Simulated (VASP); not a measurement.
# BiP with PBE + D3(BJ): from relaxation to properties, part 3 of 6

Aim: relax BiP, then compute properties on the relaxed cell. The cell is invented: it takes the structure of COD entry 9008831, AlP (space group 216 there), with some of its atoms replaced by other elements, volume scaled by an estimate. It may not be a known or stable phase.

VASP 6.6.1, plane waves and PAW; the level of theory is named at each step.

Still holding for the runs below: The k-mesh is coarse for a metal.

So far. Step 4 (Second relaxation): It ends with forces that vanish by symmetry and a pressure of 0.01 GPa. The volume moved by under 0.01 %: the run met its threshold at the first step. Step 5 (Density, ELF and potential (PBE + D3(BJ))): In this run the pressure is 0.01 GPa, small enough to go on.

### 6. Band structure (PBE + D3(BJ))

Level of this step: PBE with D3(BJ); plane waves and PAW (Bi_d, P); invented cell (VASP).

The mesh alone shows little of the dispersion and can miss band extrema, so KPOINTS_OPT adds a path through the symmetry points after the self-consistent cycle.

INCAR reads:

```
SYSTEM = BiP
PREC = Accurate
ENCUT = 400
EDIFF = 1E-06
NELM = 100
ISMEAR = -1
SIGMA = 0.05
LREAL = .FALSE.
ALGO = Normal
GGA = PE
IVDW = 12
NBANDS = 22
LORBIT = 11
LWAVE = .FALSE.
LCHARG = .FALSE.
```

POSCAR reads:

```
BiP
1.0
    0.0000000000      3.2131835306      3.2131835306
    3.2131835306      0.0000000000      3.2131835306
    3.2131835306      3.2131835306      0.0000000000
Bi P
1 1
Direct
    0.0000000000      0.0000000000      0.0000000000
    0.2500000000      0.2500000000      0.2500000000
```

KPOINTS reads:

```
Automatic mesh
0
Gamma
6 6 6
0 0 0
```

KPOINTS_OPT reads:

```
Line mode
16
Line-mode
Reciprocal
  0.00000000   0.00000000   0.00000000 GAMMA
  0.50000000   0.00000000   0.50000000 X

  0.50000000   0.00000000   0.50000000 X
  0.50000000   0.25000000   0.75000000 W

  0.50000000   0.25000000   0.75000000 W
  0.37500000   0.37500000   0.75000000 K

  0.37500000   0.37500000   0.75000000 K
  0.00000000   0.00000000   0.00000000 GAMMA

  0.00000000   0.00000000   0.00000000 GAMMA
  0.50000000   0.50000000   0.50000000 L

  0.50000000   0.50000000   0.50000000 L
  0.62500000   0.25000000   0.62500000 U

  0.62500000   0.25000000   0.62500000 U
  0.50000000   0.25000000   0.75000000 W

  0.50000000   0.25000000   0.75000000 W
  0.50000000   0.50000000   0.50000000 L

  0.50000000   0.50000000   0.50000000 L
  0.37500000   0.37500000   0.75000000 K

  0.62500000   0.25000000   0.62500000 U
  0.50000000   0.00000000   0.50000000 X
```

The projector-augmented-wave data sets are Bi_d and P (PBE family, release 64).

On the command line:

```sh
mpirun -np 1 vasp_std
```

What it wrote:

```text
[... set-up lines as in an earlier step ...]
 entering main loop
       N       E                     dE             d eps       ncg     rms          rms(c)
DAV:   1     0.150791935160E+03    0.15079E+03   -0.80989E+03   704   0.753E+02
DAV:   2     0.364985411755E+01   -0.14714E+03   -0.14114E+03   772   0.245E+02
DAV:   3    -0.863271807234E+01   -0.12283E+02   -0.12184E+02   850   0.748E+01
DAV:   4    -0.896636535927E+01   -0.33365E+00   -0.33351E+00   836   0.136E+01
DAV:   5    -0.898018585992E+01   -0.13821E-01   -0.13820E-01   992   0.252E+00    0.365E+00
DAV:   6    -0.856637237934E+01    0.41381E+00   -0.14356E+00  1122   0.448E+00    0.223E+00
DAV:   7    -0.856890199033E+01   -0.25296E-02   -0.96753E-02   836   0.136E+00    0.132E+00
DAV:   8    -0.856716026135E+01    0.17417E-02   -0.13105E-02   850   0.761E-01    0.135E-01
DAV:   9    -0.856681278257E+01    0.34748E-03   -0.28730E-03   998   0.310E-01    0.928E-02
DAV:  10    -0.856697381335E+01   -0.16103E-03   -0.35349E-04   812   0.113E-01    0.318E-02
DAV:  11    -0.856699170731E+01   -0.17894E-04   -0.88061E-05   876   0.615E-02    0.145E-02
DAV:  12    -0.856699558361E+01   -0.38763E-05   -0.11087E-05   824   0.150E-02    0.386E-03
DAV:  13    -0.856699617374E+01   -0.59013E-06   -0.88949E-07   782   0.391E-03
   1 F= -.92123908E+01 E0= -.92101016E+01  d E =-.457850E-02
 Start KPOINTS_OPT (optional k-point list driver)
k-point batch [1-16\160]
       N       E                     dE             ncg
DAV:   1    -0.475542980034E+03   -0.54031E+04      704
DAV:   2    -0.289002280679E+04   -0.24145E+04      756
DAV:   3    -0.308974901731E+04   -0.19973E+03      858
DAV:   4    -0.309523825777E+04   -0.54892E+01      888
DAV:   5    -0.309546171535E+04   -0.22346E+00     1002
DAV:   6    -0.309546795958E+04   -0.62442E-02      930
DAV:   7    -0.309546808167E+04   -0.12208E-03     1038
DAV:   8    -0.309546808302E+04   -0.13543E-05      726
DAV:   9    -0.309546808315E+04   -0.12585E-06      592
[...]
k-point batch [145-160\160]
       N       E                     dE             ncg
DAV:   1    -0.674935729414E+03   -0.97040E+04      712
DAV:   2    -0.296897054479E+04   -0.22940E+04      738
DAV:   3    -0.316231118875E+04   -0.19334E+03      938
DAV:   4    -0.316718531076E+04   -0.48741E+01      884
DAV:   5    -0.316738817301E+04   -0.20286E+00     1004
DAV:   6    -0.316739296763E+04   -0.47946E-02      986
DAV:   7    -0.316739303686E+04   -0.69230E-04     1008
DAV:   8    -0.316739303772E+04   -0.85987E-06      770
```

Wall time 2.4 min (1 MPI rank of AMD EPYC 7R43, shared host); peak memory 0.15 GiB.

Parts of OUTCAR (step 6):

```text
   k-points           NKPTS =     16   k-points in BZ     NKDIM =     16   number of bands    NBANDS=     22

   NELECT =      20.0000    total number of electrons

 E-fermi :   4.6078

 k-point     1 :       0.0000    0.0000    0.0000
  band No.  band energies     occupation
    ...
      6      -8.5864      2.00000
      7      -1.4956      2.00000
      8       2.7586      2.00000
      9       2.7586      2.00000
     10       2.7586      2.00000
     11       5.4314      0.00000
     12       5.4314      0.00000
     13       5.4314      0.00000
     14       8.8043      0.00000
     15      11.8823      0.00000
    ...

 Edisp (eV)   -0.64539

  Total       0.00725     0.00725     0.00725     0.00000     0.00000     0.00000
  in kB       0.17498     0.17498     0.17498     0.00000     0.00000     0.00000
  external pressure =        0.17 kB  Pullay stress =        0.00 kB

 POSITION                                       TOTAL-FORCE (eV/Angst)
 -----------------------------------------------------------------------------------
      0.00000      0.00000      0.00000         0.000000      0.000000      0.000000
      1.60659      1.60659      1.60659        -0.000000     -0.000000     -0.000000
 -----------------------------------------------------------------------------------
    total drift:                                0.000000      0.000000      0.000000

  FREE ENERGIE OF THE ION-ELECTRON SYSTEM (eV)
  ---------------------------------------------------
  free  energy   TOTEN  =        -9.2123908113 eV

  energy  without entropy=       -9.2078123105  energy(sigma->0) =       -9.21010156

[... 8 parts as in an earlier step ...]

[... 8 further parts left out ...]
```

Spin-orbit coupling is off here; with elements this heavy it splits and shifts levels by tenths of an eV or more.

Numbers from this step:

| Quantity | Value |
| --- | --- |
| bands | 22 |
| pressure | 0.01750 GPa |

Electronic bands along the path, in eV, zero at the Fermi level; # counts the bands kept:

```
          point      #1     #2     #3     #4     #5    #6    #7    #8
              Γ   -6.10  -1.85  -1.85  -1.85   0.82  0.82  0.82  4.20
0.53 of the way   -8.09  -3.11  -3.11  -0.64  -0.19  2.95  2.95  4.85
              X  -10.07  -3.73  -3.73  -0.70  -0.48  4.83  4.83  5.89
0.53 of the way  -10.05  -3.97  -3.92  -0.16   0.32  3.73  4.15  5.98
              W  -10.04  -4.14  -4.06   0.35   1.51  2.34  3.56  6.03
0.53 of the way   -9.95  -4.30  -3.70  -0.16   1.25  3.04  3.80  5.58
              K   -9.90  -4.36  -3.45  -0.60   1.22  3.69  3.82  5.17
0.47 of the way   -8.22  -3.65  -2.46  -1.19   1.62  1.78  2.50  5.89
              Γ   -6.10  -1.85  -1.85  -1.85   0.82  0.82  0.82  4.20
0.47 of the way   -7.43  -2.32  -2.32  -2.14   1.49  1.49  1.82  5.77
              L   -9.06  -2.72  -2.72  -2.59   1.93  1.93  4.09  6.10
0.47 of the way   -9.29  -3.99  -3.00  -1.11   1.73  2.56  3.57  6.07
              U   -9.90  -4.36  -3.45  -0.60   1.22  3.69  3.82  5.17
0.47 of the way   -9.95  -4.30  -3.70  -0.16   1.25  3.04  3.80  5.58
              W  -10.04  -4.14  -4.06   0.35   1.51  2.34  3.56  6.03
0.47 of the way   -9.46  -4.19  -3.26  -0.61   1.64  2.69  3.56  5.58
              L   -9.06  -2.72  -2.72  -2.59   1.93  1.93  4.09  6.10
0.53 of the way   -9.36  -4.11  -3.06  -0.96   1.72  2.72  3.47  5.87
              K   -9.90  -4.36  -3.45  -0.60   1.22  3.69  3.82  5.17
      jump to U   -9.90  -4.36  -3.45  -0.60   1.22  3.69  3.82  5.17
0.53 of the way  -10.05  -3.97  -3.66  -0.62  -0.03  4.42  4.56  5.79
              X  -10.07  -3.73  -3.73  -0.70  -0.48  4.83  4.83  5.89
```

Of the projections kept (Bi, P), the largest for each band there; the rest of the weight can lie on other orbitals:

```
point      #1       #2       #3       #4       #5       #6       #7       #8
    Γ  P 0.52   P 0.58   P 0.58   P 0.58  Bi 0.77  Bi 0.77  Bi 0.77  Bi 0.68
    X  P 0.89  Bi 0.53  Bi 0.53   P 0.70  Bi 0.78  Bi 0.57  Bi 0.57   P 0.81
    W  P 0.90  Bi 0.58  Bi 0.51   P 0.78  Bi 0.80   P 0.67  Bi 0.90   P 0.68
    K  P 0.78  Bi 0.56  Bi 0.52   P 0.55  Bi 0.50  Bi 0.64  Bi 0.59   P 0.54
    Γ  P 0.52   P 0.58   P 0.58   P 0.58  Bi 0.77  Bi 0.77  Bi 0.77  Bi 0.68
    L  P 0.57   P 0.51   P 0.51  Bi 0.52  Bi 0.68  Bi 0.68   P 0.65  Bi 0.57
```

The electronic bands as a text plot (rows in eV, shown from -8.0 to 6.5 only):

```
    6.2 | * *     *****    ** **       ******    **   *****
    5.6 |  *    **     *     * *     **      *  *  ***     ** ***
    5.0 | ****** **     ***     *   *         **             *  *
    4.4 |*      * **             ***                    *     **
    3.8 |      *    ******              ***** ********** **  **
    3.2 |    **     *  * **                  *  *          **
    2.6 |            **    ***         *    *    ******   **
    2.0 |   *             ******      ********        *******
    1.4 | **         *****   ****   ***       ********       *
    0.8 |**         *           ****                          *
    0.2 |  **      *****                         ***           *
   -0.4 |    *******    ***                  ****   *       *****
   -1.1 |  **              ***              *        **    *
   -1.7 |**                   *******      *           * **
   -2.3 | **                 ****   ***** *
   -2.9 |   **             ** **        *****        *******
   -3.5 |     *****    ****  *             * ****  **  * ** *****
   -4.1 |         *******  **               ** ********    ** **
   -4.7 |                **                   *              *
   -5.3 |
   -5.9 |*                       **
   -6.5 | **                    *  **
   -7.1 |   *                  *     *
   -7.7 |                     *       *
         Γ       X    W  K        Γ      L     U  W     L   K|U X
```

There is no gap at this level.

### 7. Total and projected DOS (PBE + D3(BJ))

Here the states are counted by energy and projected on the atoms. The mesh is finer than in the run before.

INCAR: that of step 6 with these lines changed.

```diff
@@ -5,3 +5,3 @@
 NELM = 100
-ISMEAR = -1
+ISMEAR = -5
 SIGMA = 0.05
@@ -15 +15,2 @@
 LCHARG = .FALSE.
+NEDOS = 2001
```

POSCAR is that of step 6.

KPOINTS reads:

```
Automatic mesh
0
Gamma
9 9 9
0 0 0
```

On the command line:

```sh
mpirun -np 1 vasp_std
```

What it wrote:

```text
[... set-up lines as in an earlier step ...]
 entering main loop
       N       E                     dE             d eps       ncg     rms          rms(c)
DAV:   1     0.149880586602E+03    0.14988E+03   -0.80970E+03  1548   0.738E+02
DAV:   2     0.360841074405E+01   -0.14627E+03   -0.14064E+03  1614   0.247E+02
DAV:   3    -0.864005507335E+01   -0.12248E+02   -0.12176E+02  1882   0.753E+01
DAV:   4    -0.896538704771E+01   -0.32533E+00   -0.32530E+00  1852   0.133E+01
DAV:   5    -0.897786284400E+01   -0.12476E-01   -0.13143E-01  2160   0.247E+00    0.367E+00
DAV:   6    -0.855488488208E+01    0.42298E+00   -0.14824E+00  2518   0.455E+00    0.221E+00
DAV:   7    -0.855821103377E+01   -0.33262E-02   -0.10115E-01  1870   0.138E+00    0.131E+00
DAV:   8    -0.855621457128E+01    0.19965E-02   -0.13658E-02  1920   0.776E-01    0.145E-01
DAV:   9    -0.855625544852E+01   -0.40877E-04   -0.34167E-03  2258   0.325E-01    0.956E-02
DAV:  10    -0.855633756223E+01   -0.82114E-04   -0.37896E-04  1804   0.113E-01    0.349E-02
DAV:  11    -0.855630948331E+01    0.28079E-04   -0.60488E-05  1896   0.554E-02    0.189E-02
DAV:  12    -0.855630725764E+01    0.22257E-05   -0.87142E-06  1800   0.180E-02    0.193E-03
DAV:  13    -0.855630303502E+01    0.42226E-05   -0.55633E-07  1602   0.539E-03    0.145E-03
DAV:  14    -0.855630293561E+01    0.99407E-07   -0.22467E-07  1428   0.272E-03
   1 F= -.92016976E+01 E0= -.92016976E+01  d E =0.000000E+00
 -----------------------------------------------------------------------------
|                                                                             |
|           W    W    AA    RRRRR   N    N  II  N    N   GGGG   !!!           |
|           W    W   A  A   R    R  NN   N  II  NN   N  G    G  !!!           |
|           W    W  A    A  R    R  N N  N  II  N N  N  G       !!!           |
|           W WW W  AAAAAA  RRRRR   N  N N  II  N  N N  G  GGG   !            |
|           WW  WW  A    A  R   R   N   NN  II  N   NN  G    G                |
|           W    W  A    A  R    R  N    N  II  N    N   GGGG   !!!           |
|                                                                             |
|     Tetrahedron method does not include variations of the Fermi             |
|     occupations, so forces and stress will be inaccurate. We suggest        |
|     using a different smearing scheme ISMEAR = 1 or 2 for metals in         |
|     relaxations.                                                            |
|                                                                             |
 -----------------------------------------------------------------------------
```

Run time: 49 s. Hardware: 1 MPI rank; peak memory 0.15 GiB.

Parts of OUTCAR (step 7):

```text
   k-points           NKPTS =     35   k-points in BZ     NKDIM =     35   number of bands    NBANDS=     22

   NELECT =      20.0000    total number of electrons

 E-fermi :   4.5566

 k-point     1 :       0.0000    0.0000    0.0000
  band No.  band energies     occupation
    ...
      6      -8.5861      2.00000
      7      -1.4903      2.00000
      8       2.7653      2.00000
      9       2.7653      2.00000
     10       2.7653      2.00000
     11       5.4316      0.00000
     12       5.4316      0.00000
     13       5.4316      0.00000
     14       8.8059      0.00000
     15      11.8855      0.00000
    ...

 Edisp (eV)   -0.64539

  Total      -0.00949    -0.00949    -0.00949     0.00000    -0.00000    -0.00000
  in kB      -0.22921    -0.22921    -0.22921     0.00000    -0.00000    -0.00000
  external pressure =       -0.23 kB  Pullay stress =        0.00 kB

  FREE ENERGIE OF THE ION-ELECTRON SYSTEM (eV)
  ---------------------------------------------------
  free  energy   TOTEN  =        -9.2016975732 eV

  energy  without entropy=       -9.2016975732  energy(sigma->0) =       -9.20169757

[... 7 parts as in an earlier step ...]

[... 10 further parts left out ...]
```

With tetrahedra the forces and stress of a metal are not exact derivatives of the energy.

Numbers from this step:

| Property | Result |
| --- | --- |
| SCF cycles | 14 |
| irreducible k-points | 35 |
| free energy (TOTEN) | -9.202 eV |
| Fermi energy | 4.557 eV |
| pressure | -0.02292 GPa |
| DOS at the Fermi level | 0.7882 states/eV/cell |

The density of states has structure finer than the step of the table below, so its rows give means over 1 eV, whole bins alone (the curve runs from -12.0 to 7.98 eV). Peaks (eV: height): total -4.2: 3.11, 1.7: 2.96, 2.7: 2.90, 5.8: 4.35; Bi p -4.2: 0.669, 1.7: 0.740, 2.7: 0.576, 3.8: 0.705; P p -4.2: 0.537, -0.5: 0.619, 2.7: 0.529, 5.8: 0.617; Bi s -11.2: 1.15, -9.1: 0.267, -0.5: 0.190; P s -11.9: 0.248, -9.8: 0.694.

States under -12.0 eV and over 8.0 eV are left out. Table of density of states by energy, zero at the Fermi level; means over each step; values in states/eV/cell:

```
energy (eV)   total     Bi p      P p     Bi s      P s     Bi d
        -11   0.538  0.00229  0.00922    0.327   0.0400   6.5e-4
        -10   0.486   0.0220  0.00297   0.0512    0.208  0.00423
         -9   0.998   0.0440   0.0143    0.206    0.360  0.00698
         -8   0.368   0.0142  0.00648    0.101    0.126  0.00229
         -7   0.143  0.00392  0.00210   0.0454   0.0513   6.8e-4
         -6  0.0140   1.7e-4   9.8e-5  0.00500  0.00548   2.5e-5
         -5       0        0        0        0        0        0
         -4    1.71    0.370    0.315  0.00777  0.00764  0.00824
         -3    1.99    0.436    0.434  0.00535  0.00522   0.0183
         -2   0.526   0.0983    0.124   0.0138   0.0119  0.00716
         -1    1.15    0.139    0.280   0.0806   0.0480   0.0122
          0   0.940    0.130    0.184   0.0535   0.0359   0.0127
          1    1.06    0.279    0.113   0.0124   0.0413   0.0183
          2    1.57    0.399    0.223   0.0106   0.0236   0.0339
          3    1.90    0.414    0.344  0.00766   0.0209   0.0509
          4    1.11    0.304    0.199  0.00401   0.0143   0.0252
          5   0.304   0.0246   0.0278  0.00534  0.00316   0.0142
          6    1.94    0.107    0.179   0.0230   0.0102   0.0991
          7    1.64    0.169   0.0503   0.0183  0.00989   0.0958
```

The finer mesh and the other smearing move the Fermi level by -0.05 eV from the 6×6×6 run, one measure of the sampling error in the zero of the bands above. Of the states within 0.3 eV of the Fermi level, the largest shares in the PAW spheres are P p 18 %, Bi p 15 % and Bi s 5 %. The rest lies in smaller channels or between the spheres.

(Continued in part 4 of 6.)

[Lines on the potential files, build, host, timing and source positions are cut from VASP's logs without a mark.]

[Logs are printed without paths, hosts, clocks, repeated set-up lines and the standing remarks that a program may print on its own settings, such as how far it seeks lower states.]

[Hosts, paths, dates, database ids (printed as entryN), source tags and the programs' standing remarks are cut or masked in the printed files.]

[A measured line is paired with the nearest computed mode of its activity, which favours agreement.]

[In band tables of VASP the shares of atoms and orbitals are scaled to a sum of 1 inside the atoms' spheres.]
